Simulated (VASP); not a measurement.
All values below come from r2SCAN meta-GGA, VASP's PBE PAW potentials (set 64) (plane waves; VASP).

VASP ran on this input.

**KPOINTS_OPT**
```
k-points along high-symmetry lines
8
Line-mode
Reciprocal
  0.000000   0.000000   0.000000 ! GAMMA
 -0.500000  -0.500000  -0.500000 ! T

 -0.500000  -0.500000  -0.500000 ! T
 -0.500000  -0.179681  -0.820319 ! H_2

 -0.179681   0.179681  -0.500000 ! H_0
  0.000000   0.000000  -0.500000 ! L

  0.000000   0.000000  -0.500000 ! L
  0.000000   0.000000   0.000000 ! GAMMA

  0.000000   0.000000   0.000000 ! GAMMA
  0.000000   0.339840  -0.339841 ! S_0

 -0.339840   0.000000  -0.660160 ! S_2
 -0.500000   0.000000  -0.500000 ! F

 -0.500000   0.000000  -0.500000 ! F
  0.000000   0.000000   0.000000 ! GAMMA
```

File POSCAR:
```
MoSe2
6.9640260
  0.2384584067   0.1376740452   0.9613445789
 -0.2384584067   0.1376740452   0.9613445789
  0.0000000000  -0.2753480904   0.9613445789
Mo Se
1 2
Cart
  0.0000000000   0.0000000000   1.9230529068
 -0.0000000000   0.0000000000   1.1992733423
 -0.0000000000   0.0000000000   0.7240230238
```

### INCAR
```
LMAXMIX = 4   # l cut-off of mixed one-centre charges
LREAL = .False.
LWAVE = .False.
METAGGA = R2SCAN
NEDOS = 601
ALGO = Normal   # blocked Davidson
PREC = Accurate
ENCUT = 400   # plane-wave cut-off (eV)
ISIF = 2
LORBIT = 11   # lm-projected
NELM = 100
ISMEAR = -5   # tetrahedra, Bloechl
LASPH = .True.   # aspherical one-centre terms
SYSTEM = MoSe2
LMIXTAU = .True.
LCHARG = .False.
LEFG = .True.
EDIFF = 1E-7   # SCF stop (eV)
```

KPOINTS:
```
Automatic mesh
0
Gamma
9 9 9
0 0 0
```

POTCAR, in this order: Mo_sv Se (PBE.64 set). Program: vasp_std.

Output

### OSZICAR
```
       N       E                     dE             d eps       ncg     rms          rms(c)
DAV:   1     0.101727186126E+03    0.10173E+03   -0.13770E+04  3458   0.118E+03
DAV:   2    -0.606951194757E+02   -0.16242E+03   -0.16063E+03  3940   0.300E+02
DAV:   3    -0.656775795960E+02   -0.49825E+01   -0.49474E+01  3288   0.495E+01
DAV:   4    -0.657323752554E+02   -0.54796E-01   -0.54678E-01  3694   0.498E+00
DAV:   5    -0.657327148723E+02   -0.33962E-03   -0.33939E-03  3308   0.396E-01    0.203E+01
DAV:   6    -0.599324267787E+02    0.58003E+01   -0.11546E+01  3158   0.279E+01    0.518E+00
DAV:   7    -0.569895479382E+02    0.29429E+01   -0.43530E+00  3221   0.129E+01    0.349E+00
DAV:   8    -0.567624996862E+02    0.22705E+00   -0.93655E-01  3012   0.619E+00    0.146E+00
DAV:   9    -0.569161324100E+02   -0.15363E+00   -0.36669E-01  2898   0.386E+00    0.461E-01
DAV:  10    -0.569326954763E+02   -0.16563E-01   -0.74773E-02  2914   0.201E+00    0.193E-01
DAV:  11    -0.569365518809E+02   -0.38564E-02   -0.14121E-02  2894   0.896E-01    0.106E-01
DAV:  12    -0.569377596020E+02   -0.12077E-02   -0.93814E-04  3125   0.253E-01    0.577E-02
DAV:  13    -0.569405821024E+02   -0.28225E-02   -0.20622E-03  2897   0.337E-01    0.303E-02
DAV:  14    -0.569407428593E+02   -0.16076E-03   -0.57052E-04  2941   0.192E-01    0.198E-02
DAV:  15    -0.569407220614E+02    0.20798E-04   -0.11705E-04  3038   0.109E-01    0.935E-03
DAV:  16    -0.569408428903E+02   -0.12083E-03   -0.83318E-05  2892   0.740E-02    0.426E-03
DAV:  17    -0.569408508742E+02   -0.79839E-05   -0.83214E-06  3205   0.207E-02    0.193E-03
DAV:  18    -0.569408501248E+02    0.74944E-06   -0.45637E-07  2920   0.687E-03    0.196E-03
DAV:  19    -0.569408509600E+02   -0.83517E-06   -0.24822E-07  2365   0.553E-03    0.665E-04
DAV:  20    -0.569408510864E+02   -0.12644E-06   -0.13627E-07  1445   0.379E-03    0.325E-04
DAV:  21    -0.569408510837E+02    0.27453E-08   -0.11517E-08  1445   0.114E-03
   1 F= -.56940851E+02 E0= -.56940851E+02  d E =0.000000E+00
       N       E                     dE             ncg
```

OUTCAR:
```
------------------------ aborting loop because EDIFF is reached ----------------------------------------
  FORCE on cell =-STRESS in cart. coord.  units (eV):
  Direction    XX          YY          ZZ          XY          YZ          ZX
  --------------------------------------------------------------------------------------
  Total       -0.0002073     -0.0002073      0.0520521      0.0000000      0.0000000      0.0000000
  in kB       -0.0051923     -0.0051923      1.3039847      0.0000000      0.0000000      0.0000000
  external PRESSURE =       0.4312001 kB  Pullay stress =       0.0000000 kB
  volume of cell :       63.96
      direct lattice vectors                 reciprocal lattice vectors
     1.660630544  0.958765630  6.694828642     0.301090451  0.173834628  0.049789674
    -1.660630544  0.958765630  6.694828642    -0.301090451  0.173834628  0.049789674
     0.000000000 -1.917531260  6.694828642     0.000000000 -0.347669256  0.049789674
 POSITION                                       TOTAL-FORCE (eV/Angst)
 -----------------------------------------------------------------------------------
      0.00000      0.00000     13.39219         0.000000     -0.000000     -0.000628
      0.00000      0.00000      8.35177         0.000000     -0.000000     -0.013407
      0.00000      0.00000      5.04212         0.000000      0.000000      0.014035
 -----------------------------------------------------------------------------------
    total drift:                               -0.000000     -0.000005     -0.000069
  FREE ENERGIE OF THE ION-ELECTRON SYSTEM (eV)
  ---------------------------------------------------
  free  energy   TOTEN  =       -56.9408510837 eV

  energy  without entropy=      -56.9408510837  energy(sigma->0) =      -56.94085108

 total charge

# of ion       s       p       d       tot
------------------------------------------
    1        2.265   6.184   3.895  12.344
    2        1.477   2.376   0.063   3.916
    3        1.478   2.376   0.063   3.916
--------------------------------------------------
tot          5.219  10.936   4.021  20.176

 Electric field gradients after diagonalization (V/A^2)
 (convention: |V_zz| > |V_xx| > |V_yy|)
----------------------------------------------------------------------
 ion       V_xx      V_yy      V_zz     asymmetry (V_yy - V_xx)/ V_zz
----------------------------------------------------------------------
   1      37.748    37.743   -75.491       0.000
   2      53.008    53.007  -106.015       0.000
   3      51.845    51.845  -103.690       0.000
```
(Selected blocks of OUTCAR.)

The structure comes from a computed database's MoSe2 entry (R3m); how it stands against other phases isn't given here. It was relaxed first.
